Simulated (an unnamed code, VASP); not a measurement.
# Cross-check of Ge2As4W between VASP and the unnamed code

Wanted: the spread between two codes on one cell, functional and k mesh. The cell is taken from a series of runs on this material, whose earlier steps may have relaxed, scaled, displaced or heated it; both programs get it as it stands.

Main program and level: unnamed code; plane waves, with VASP 6.6.1 beside it; LDA and r2SCAN.

## Step 1: Set-up

The cell holds 7 atoms: 1 W, 4 As and 2 Ge. Its edges and angles: a = 3.610 Å, b = 3.610 Å, c = 43.200 Å, α = 90.0°, β = 90.0°, γ = 120.0°. Vacuum lies along c.

Coordinates:

```xyz
7
Lattice="3.6099 0.0000 0.0000 -1.8049 3.1262 0.0000 0.0000 0.0000 43.2000" Properties=species:S:1:pos:R:3
W     0.0000    0.0000   21.6000
As    0.0000    2.0842   23.0502
As    0.0000    2.0842   20.1498
As    1.8049    1.0421   26.6012
As    1.8049    1.0421   16.5988
Ge    0.0000    2.0842   25.4418
Ge    0.0000    2.0842   17.7582
```

## Step 2: VASP: single point, LDA

With cell and atoms fixed, the geometry can't cause a difference; cores, projectors, grids and the points listed under the comparison can.

Lines of VASP's logs that name or quote its potential files are left out.

File INCAR:

```
SYSTEM = Ge2As4W
PREC = Accurate
ENCUT = 520
EDIFF = 1E-06
NELM = 120
ISMEAR = -1
SIGMA = 0.02
LREAL = .FALSE.
ALGO = Normal
GGA = PW92
NBANDS = 34
LASPH = .TRUE.
LORBIT = 11
LWAVE = .FALSE.
LCHARG = .FALSE.
ISIF = 2
LDIPOL = .TRUE.
IDIPOL = 3
DIPOL = 0.5 0.5 0.5
LVHAR = .TRUE.
GGA_COMPAT = .FALSE.
EFERMI = MIDGAP
NELMDL = -8
KPAR = 2
```

File POSCAR:

```
Ge2As4W
1.0
    3.6098771035      0.0000000000      0.0000000000
   -1.8049385518      3.1262452762      0.0000000000
    0.0000000000      0.0000000000     43.2000000000
W As Ge
1 4 2
Direct
    0.0000000000      0.0000000000      0.5000000000
    0.3333333333      0.6666666667      0.5335697027
    0.3333333333      0.6666666667      0.4664302973
    0.6666666667      0.3333333333      0.6157689906
    0.6666666667      0.3333333333      0.3842310094
    0.3333333333      0.6666666667      0.5889312921
    0.3333333333      0.6666666667      0.4110687079
```

File KPOINTS:

```
Automatic mesh
0
Gamma
6 6 1
0 0 0
```

PAW data sets: W, As and Ge_d (LDA family, release 64).

Command:

```sh
$ mpirun -np 2 vasp_std
```

Numbers of over 12 decimals in the logs are rounded to 6 here.

Log:

```text
[banner, memory and clock lines left out]
running    2 mpi-ranks, on    1 nodes
 distrk:  each k-point on    1 cores,    2 groups
 distr:  one band on    1 cores,    1 groups

 POSCAR found type information on POSCAR W AsGe
 POSCAR found :  3 types and       7 ions
|                                                                             |
|               ----> ADVICE to this user running VASP <----                  |
|                                                                             |
|     You enforced a specific xc type in the INCAR file but a different       |
|     [... a line on the potential file left out ...]
|     I HOPE YOU KNOW WHAT YOU ARE DOING!                                     |
|                                                                             |

 LDA part: xc-table for (Slater(with rela. corr.)+PW92), standard interpolation
 POSCAR, INCAR and KPOINTS ok, starting setup
 FFT: planning ... GRIDC
 FFT: planning ... GRID_SOFT
 FFT: planning ... GRID
 WAVECAR not read
 entering main loop
       N       E                     dE             d eps       ncg     rms          rms(c)
DAV:   1     0.431825485417E+03    0.43183E+03   -0.23082E+04   548   0.159E+03
DAV:   2     0.174387956498E+02   -0.41439E+03   -0.40472E+03   618   0.332E+02
DAV:   3    -0.443449033927E+02   -0.61784E+02   -0.60965E+02   692   0.144E+02
DAV:   4    -0.469183102461E+02   -0.25734E+01   -0.25529E+01   622   0.368E+01
DAV:   5    -0.470134040675E+02   -0.95094E-01   -0.94974E-01   728   0.607E+00
DAV:   6    -0.470152060687E+02   -0.18020E-02   -0.18015E-02   744   0.722E-01
DAV:   7    -0.470152382738E+02   -0.32205E-04   -0.32204E-04   736   0.996E-02
DAV:   8    -0.470152394411E+02   -0.11673E-05   -0.11669E-05   728   0.172E-02    0.199E+01
DAV:   9    -0.458976018653E+02    0.11176E+01   -0.44719E+00   594   0.721E+00    0.742E+00
DAV:  10    -0.456848715650E+02    0.21273E+00   -0.19172E+00   632   0.589E+00    0.445E+00
DAV:  11    -0.455660887389E+02    0.11878E+00   -0.60689E-01   688   0.333E+00    0.523E-01
DAV:  12    -0.455678148431E+02   -0.17261E-02   -0.61084E-02   548   0.108E+00    0.239E-01
DAV:  13    -0.455674783523E+02    0.33649E-03   -0.41870E-03   736   0.291E-01    0.172E-01
DAV:  14    -0.455675817645E+02   -0.10341E-03   -0.11738E-03   630   0.164E-01    0.541E-02
[...]
DAV:  21    -0.455682576562E+02   -0.41773E-04   -0.16345E-06   398   0.371E-03    0.147E-03
DAV:  22    -0.455682906041E+02   -0.32948E-04   -0.11075E-06   396   0.271E-03    0.978E-04
DAV:  23    -0.455683040080E+02   -0.13404E-04   -0.29478E-07   366   0.173E-03    0.752E-04
DAV:  24    -0.455683107068E+02   -0.66987E-05   -0.24154E-07   350   0.131E-03    0.406E-04
DAV:  25    -0.455683141454E+02   -0.34386E-05   -0.78331E-08   314   0.105E-03    0.214E-04
DAV:  26    -0.455683152608E+02   -0.11155E-05   -0.18331E-08   292   0.604E-04    0.186E-04
DAV:  27    -0.455683163133E+02   -0.10525E-05   -0.23063E-08   306   0.452E-04    0.564E-05
DAV:  28    -0.455683165785E+02   -0.26515E-06   -0.41617E-09   266   0.278E-04
   1 F= -.45568317E+02 E0= -.45568316E+02  d E =-.622307E-06
```

Parts of OUTCAR (step 2):

```text
ion  position               nearest neighbor table
   1  0.000  0.000  0.500-   2 2.54   3 2.54   2 2.54   3 2.54   2 2.54   3 2.54
   2  0.333  0.667  0.534-   6 2.39   1 2.54   1 2.54   1 2.54   3 2.90
   3  0.333  0.667  0.466-   7 2.39   1 2.54   1 2.54   1 2.54   2 2.90
   4  0.667  0.333  0.616-   6 2.38   6 2.38   6 2.38
   5  0.667  0.333  0.384-   7 2.38   7 2.38   7 2.38
   6  0.333  0.667  0.589-   4 2.38   4 2.38   4 2.38   2 2.39
   7  0.333  0.667  0.411-   5 2.38   5 2.38   5 2.38   3 2.39

  LATTYP: Found a hexagonal cell.
 ALAT       =     3.6098771035
 C/A-ratio  =    11.9671664052

 Subroutine GETGRP returns: Found 12 space group operations
 (whereof 12 operations were pure point group operations)

The static configuration has the point symmetry D_3h.

 Found      7 irreducible k-points:

   k-points           NKPTS =      7   k-points in BZ     NKDIM =      7   number of bands    NBANDS=     34

   dimension x,y,z NGX =    28 NGY =   28 NGZ =  324
   dimension x,y,z NGXF=    56 NGYF=   56 NGZF=  648

   ENCUT  =  520.0 eV  38.22 Ry    6.18 a.u.   6.71  6.71 80.32*2*pi/ulx,y,z

   NELECT =      54.0000    total number of electrons

 k-points in reciprocal lattice and weights: Automatic mesh
   0.00000000  0.00000000  0.00000000       0.028
   0.16666667  0.00000000  0.00000000       0.167
   0.33333333  0.00000000  0.00000000       0.167
   0.50000000 -0.00000000  0.00000000       0.083
   0.16666667  0.16666667  0.00000000       0.167
   0.33333333  0.16666667  0.00000000       0.333
   0.33333333  0.33333333  0.00000000       0.056

 dipolmoment           0.000000      0.000000      0.000000 electrons x Angstroem

 average (electrostatic) potential at core
       1 -47.9470       2 -59.7790       3 -59.7790       4 -59.8212       5 -59.8212
       6 -82.2190       7 -82.2190

 E-fermi :  -1.8295

 k-point     1 :       0.0000    0.0000    0.0000
  band No.  band energies     occupation
    ...
     23      -2.3731      2.00000
     24      -2.3731      2.00000
     25      -2.3473      2.00000
     26      -2.3473      2.00000
     27      -2.1877      2.00000
     28       0.0217      0.00000
     29       0.0357      0.00000
     30       0.9148      0.00000
     31       0.9148      0.00000
     32       1.0987      0.00000
    ...

 k-point     2 :       0.1667    0.0000    0.0000
  band No.  band energies     occupation
    ...
     23      -3.8264      2.00000
     24      -3.0513      2.00000
     25      -2.9895      2.00000
     26      -2.9744      2.00000
     27      -2.3705      2.00000
     28      -0.0679      0.00000
     29       0.0934      0.00000
     30       0.6156      0.00000
     31       0.8816      0.00000
     32       0.9380      0.00000
    ...

 k-point     3 :       0.3333    0.0000    0.0000
  band No.  band energies     occupation
    ...
     23      -4.1525      2.00000
     24      -3.8396      2.00000
     25      -3.4654      2.00000
     26      -3.3091      2.00000
     27      -2.9566      2.00000
     28      -0.9750      0.00000
     29      -0.4621      0.00000
     30      -0.2584      0.00000
     31       0.0488      0.00000
     32       0.3403      0.00000
    ...

  Total        0.1183227      0.1183227      0.3358923     -0.0000000      0.0000000      0.0000000
  in kB        0.3888475      0.3888475      1.1038533     -0.0000000      0.0000000      0.0000000
  external PRESSURE =       0.6271828 kB  Pullay stress =       0.0000000 kB

  energy-cutoff  :      520.00
  volume of cell :      487.53
      direct lattice vectors                 reciprocal lattice vectors
     3.609877104  0.000000000  0.000000000     0.277017741  0.159936267  0.000000000
    -1.804938552  3.126245276  0.000000000     0.000000000  0.319872535  0.000000000
     0.000000000  0.000000000 43.200000000     0.000000000  0.000000000  0.023148148

 POSITION                                       TOTAL-FORCE (eV/Angst)
 -----------------------------------------------------------------------------------
      0.00000      0.00000     21.60000         0.000000     -0.000000     -0.000000
     -0.00000      2.08416     23.05021         0.000000      0.000000     -0.027948
     -0.00000      2.08416     20.14979         0.000000      0.000000      0.027948
      1.80494      1.04208     26.60122        -0.000000      0.000000      0.062834
      1.80494      1.04208     16.59878         0.000000     -0.000000     -0.062834
     -0.00000      2.08416     25.44183        -0.000000     -0.000000     -0.025931
     -0.00000      2.08416     17.75817        -0.000000     -0.000000      0.025931
 -----------------------------------------------------------------------------------
    total drift:                               -0.000000      0.000000     -0.000000

  FREE ENERGIE OF THE ION-ELECTRON SYSTEM (eV)
  ---------------------------------------------------
  free  energy   TOTEN  =       -45.5683165785 eV

  energy  without entropy=      -45.5683159562  energy(sigma->0) =      -45.56831627

 vacuum level on the upper side and lower side of the slab         3.022         3.022

 total charge
# of ion       s       p       d       tot
------------------------------------------
    1        0.538   0.547   4.223   5.309
    2        1.211   1.591   0.070   2.872
    3        1.211   1.591   0.070   2.872
    4        1.277   1.512   0.044   2.834
    5        1.277   1.512   0.044   2.834
    6        1.132   1.279  10.071  12.483
    7        1.132   1.279  10.071  12.483
--------------------------------------------------
tot          7.779   9.312  24.594  41.686

[... 3 further parts left out ...]
```

## Step 3: unnamed code: single point, LDA

The unnamed code runs on its PAW soft_1 files.

The same cell, functional (in two slightly different forms), mesh and smearing now go to the unnamed code, which takes its cutoff from its data sets.

File input.yaml:

```yaml
crystal:
  lattice:
    - [3.6098771035, 0.0, 0.0]
    - [-1.8049385518, 3.1262452762, 0.0]
    - [0.0, 0.0, 43.2]
  atoms:
    - { symbol: W, position: [0.0, 0.0, 0.5] }
    - { symbol: As, position: [0.3333333333, 0.6666666667, 0.5335697027] }
    - { symbol: As, position: [0.3333333333, 0.6666666667, 0.4664302973] }
    - { symbol: Ge, position: [0.3333333333, 0.6666666667, 0.5889312921] }
    - { symbol: Ge, position: [0.3333333333, 0.6666666667, 0.4110687079] }
    - { symbol: As, position: [0.6666666667, 0.3333333333, 0.6157689906] }
    - { symbol: As, position: [0.6666666667, 0.3333333333, 0.3842310094] }
  periodic: [true, true, false]
kpoints:
  mp_grid: { grid: [6, 6, 1] }
  band_path:
    path:
      - [0, 0, 0]
      - [0.5, 0, 0]
      - [0.3333333333333, 0.3333333333333, 0]
      - [0, 0, 0]
    npoints: 10
hamiltonian:
  xc: lda
  pseudopotentials: { kind: paw, paw: { folder: soft_1 }, xc_functional: pbe }
scf:
  occupations: { method: fermi_dirac, width: 0.02 }
  n_extra_bands: 6
output:
  eigenvalues: true
  write_density: true
  write_potential: true
  elf: true
  volumetric_format: npy
```

Command:

```sh
$ dft run input.yaml --threads 8 --pin off --max-ram 17510MiB --backend cpu --events-out ev --progress --plain --runs-dir out
```

Log:

```text
scf.n_extra_bands = 6 over 51 filled bands (N_el = 102.0): the run solves 57 bands
Engine: dft, aarch64-unknown-linux-gnu
Pseudopotentials: kind: paw
Pseudopotential: W, paw, valence charge 14, recommended cutoff 420 eV (normal), soft_1/W.paw
Pseudopotential: As, paw, valence charge 15, recommended cutoff 420 eV (normal), soft_1/As.paw
Pseudopotential: Ge, paw, valence charge 14, recommended cutoff 420 eV (normal), soft_1/Ge.paw
Functional definition: SPW92
  exchange = slater_x
  correlation = pw_c
Crystal: 7 atoms, lattice volume = 487.528 Å³
Basis set: ecut = 420 eV, 9409 PW (Γ)
Bands: 57, of which v1, the nominal top of the filled ones, is band 51 counted from 1 (50 counted from 0)
Symmetry: 12 space group operations
Space group: P-6m2 (ITA 187), of the structure as read, at distance tolerance 7.9e-5 Å
k-points: 7 of 36 (time reversal used)
Non-local potential: W, projectors of the file, l = 0: 3, l = 1: 2, l = 2: 2, l = 3: 1
Non-local potential: As, projectors of the file, l = 0: 2, l = 1: 2, l = 2: 3, l = 3: 1
Non-local potential: Ge, projectors of the file, l = 0: 2, l = 1: 2, l = 2: 3, l = 3: 1
PAW form: soft (Blöchl's): semilocal exchange-correlation on the pseudo side does not see the compensation charge
PAW frozen core: W, regenerated for the run's functional, and the local potential with it (the file was generated under x = pbe(κ = 0.804, μ = 0.219515), c = pbe(β = 0.066725))
PAW frozen core: As, regenerated for the run's functional, and the local potential with it (the file was generated under x = pbe(κ = 0.804, μ = 0.219515), c = pbe(β = 0.066725))
PAW frozen core: Ge, regenerated for the run's functional, and the local potential with it (the file was generated under x = pbe(κ = 0.804, μ = 0.219515), c = pbe(β = 0.066725))
PAW one-centre angular grid: W, 590 points (default); XC on 64 Gauss nodes
PAW one-centre angular grid: As, 590 points (default); XC on 64 Gauss nodes
PAW one-centre angular grid: Ge, 590 points (default); XC on 64 Gauss nodes
Initial density: superposition of atomic densities (neutral atoms: chi_scale 0, normalization atom)
Initial wavefunctions: pseudopotential atomic-orbital guess
Functional: x = slater, c = lda
SCF iter   1: F=—  HF=-37657.101123 eV  |F-HF|=—  |Δ(HF+E_count)|=         —  Δρ=2.01e-2  dr2=3.27e0  ethr=3.10e-3  ⟨swp⟩=12.0  Hψ=1981  notcnv=0
preconditioner: auto → LDOS  [insulator: Δε(μ)=0.186 eV  Ē_g=7.769 eV  σ=0.020 eV  W_gap=0.98  n_scr=82 (ndim 8)  ℏωp=9.8 eV  f_vac=0.682  D(μ)=0.14/eV (n_scr^D=2)  ε∞_Penn≈2.6  β→1.0]
SCF iter   2: F=—  HF=-37657.239459 eV  |F-HF|=—  |Δ(HF+E_count)|=   1.38e-1  Δρ=1.27e-2  dr2=8.20e0  ethr=3.10e-3  ⟨swp⟩=5.3  Hψ=1032  notcnv=0  defer=10  recentre
SCF iter   3: F=—  HF=-37656.343732 eV  |F-HF|=—  |Δ(HF+E_count)|=   8.96e-1  Δρ=5.30e-3  dr2=1.76e-1  ethr=3.10e-3  ⟨swp⟩=4.0  Hψ=704  notcnv=0  defer=5
SCF iter   4: F=—  HF=-37656.318412 eV  |F-HF|=—  |Δ(HF+E_count)|=   2.53e-2  Δρ=2.39e-3  dr2=1.23e-1  ethr=1.73e-4  ⟨swp⟩=4.4  Hψ=809  notcnv=0  defer=9
SCF iter   5: F=—  HF=-37656.297767 eV  |F-HF|=—  |Δ(HF+E_count)|=   2.06e-2  Δρ=5.17e-4  dr2=3.92e-3  ethr=1.21e-4  ⟨swp⟩=3.9  Hψ=686  notcnv=0  defer=9
SCF iter   6: F=—  HF=-37656.297067 eV  |F-HF|=—  |Δ(HF+E_count)|=   7.00e-4  Δρ=2.07e-4  dr2=5.22e-4  ethr=3.84e-6  ⟨swp⟩=3.3  Hψ=786  notcnv=0  defer=9
SCF iter   7: F=—  HF=-37656.297073 eV  |F-HF|=—  |Δ(HF+E_count)|=   6.77e-6  Δρ=7.25e-5  dr2=4.82e-5  ethr=5.12e-7  ⟨swp⟩=3.3  Hψ=648  notcnv=0  defer=9
SCF iter   8: F=—  HF=-37656.297056 eV  |F-HF|=—  |Δ(HF+E_count)|=   1.70e-5  Δρ=1.77e-5  dr2=4.14e-6  ethr=4.72e-8  ⟨swp⟩=3.4  Hψ=803  notcnv=0  defer=9
SCF iter   9: F=—  HF=-37656.297058 eV  |F-HF|=—  |Δ(HF+E_count)|=   1.58e-6  Δρ=5.74e-6  dr2=2.51e-7  ethr=4.06e-9  ⟨swp⟩=3.6  Hψ=840  notcnv=0  defer=9
SCF iter  10: F=-37656.297058 eV  HF=-37656.297058 eV  |F-HF|=1.02e-9  |Δ(HF+E_count)|=   3.06e-7  Δρ=1.20e-6  dr2=8.62e-9  ethr=9.80e-11  ⟨swp⟩=12.1  Hψ=1476  notcnv=0
SCF 1 converged in 10 iterations: F = -37656.297058 eV  dr2 = 8.62e-9
  greatest PAW one-centre occupation: 0.999 electrons in one spin orbital (limit 2), on the As atom at site 2 (counted from 0), in its partial waves of l = 2
NSCF: frozen V_eff on 31 k-points
WARN: The output density's exchange-correlation potential varies sharply where the density is thin. Do not read a vacuum level from v_tot or v_xc, or from such a field of the output density. On a cell that repeats whose density bears no net charge and no dipole along the vacuum's axis use v_es (v_loc + v_h of the components); under efield.dipole_correction with no amplitude use v_es + v_field, which holds any externa [...]
SCF converged after 10 iterations
Free energy (F): -37656.297058 eV
Harris-Foulkes:  -37656.297058 eV  (|F-HF|=1.02e-9)
Internal energy: -37656.297057 eV  (E = F + TS)
E sigma→0 (E₀):  -37656.297058 eV
Entropy (-TS):   -0.000001 eV (-0.000 meV/atom)
Fermi energy:    -4.831957 eV
--- Per-component energies (eV) ---
  E_band       = -2990.280349
  E_kinetic    = 1004.395842
  E_local      = -578002.313626  (includes V_loc(G=0)·N_el)
  E_nonlocal   = -1132.450114
  E_hartree    = 288517.362187
  E_xc         = -690.342348
  E_vxc        = -659.795166  (∫ρ·V_xc dr)
  E_paw        = -19925.010534  (= ΣΔE_a)
  E_vpaw       = -1234.811798  (= ΣTr[D̂ρ^β])
  E_aug_tail   = 0.000141  (compensation charges beyond the density's cutoff)
  E_ewald      = 272559.660574
  E_core_change = 12.400819  (= ΣΔE_core)
  E_smearing   = -0.000001  (= −TS)
  E_closure    = -0.000000  (closes the sum)
  Σ components = -37656.297058   (vs F -37656.297058, Δ=0.00e0)
--- Band table (eV; the first three rows and the last of 7) ---
  k-point 0: bands = [... 47 lower, -5.3762, -5.3504, -5.3504, -5.1964, -3.0023, -2.9897, -2.1026, -2.1026, ... 2 higher]
  k-point 1: bands = [... 47 lower, -6.0521, -5.9960, -5.9912, -5.3791, -3.0816, -2.9168, -2.4054, -2.1403, ... 2 higher]
  k-point 2: bands = [... 47 lower, -6.8414, -6.4721, -6.3300, -5.9636, -3.9984, -3.4769, -3.2603, -2.9549, ... 2 higher]
  k-point 6: bands = [... 47 lower, -7.0255, -6.9429, -6.8959, -5.0552, -4.6087, -4.2496, -3.1327, -2.6965, ... 2 higher]
```

Wall time 9.8 s (8 threads of Arm Neoverse V2, shared host); peak memory 1.8 GiB.

Reading the cycles: dr2 is the Hartree energy of the density residual (eV), the measure of convergence; HF is the Harris–Foulkes estimate of the energy, which meets the free energy F at convergence.

## Step 4: Comparison

Known differences besides the potentials themselves: the unnamed code cuts the interaction across the vacuum, VASP repeats the sheet with a dipole correction (LDIPOL); the data sets hold 102 valence electrons in the unnamed code (on its PAW soft_1 files) and 54 in VASP; the cutoff is 420 eV in the unnamed code and 520 eV in VASP; VASP's log shows a relativistic correction to its local exchange, the unnamed code's none. Total energies have different zeros and are not compared.

The two programs side by side:

```tsv
quantity	unnamed code	VASP	difference
gap on the k mesh (eV)	0.447	0.456	-0.009
```

A gap on the mesh is an upper bound, since the band edges may lie between its points; neither run holds spin-orbit coupling, which can move the band edges of a compound of W. Where the cell holds vacuum, a pressure given here is an average over it and none of the material.

(Continued in part 2 of 2.)

[Lines on the potential files, build, host, timing and source positions are cut from VASP's logs without a mark.]

[Logs are printed without paths, hosts, clocks, repeated set-up lines and the standing remarks that a program may print on its own settings, such as how far it seeks lower states.]

[Hosts, paths, dates, database ids (printed as entryN), source tags and the programs' standing remarks are cut or masked in the printed files.]

[VASP runs that did not converge can be left out without a line of their own.]
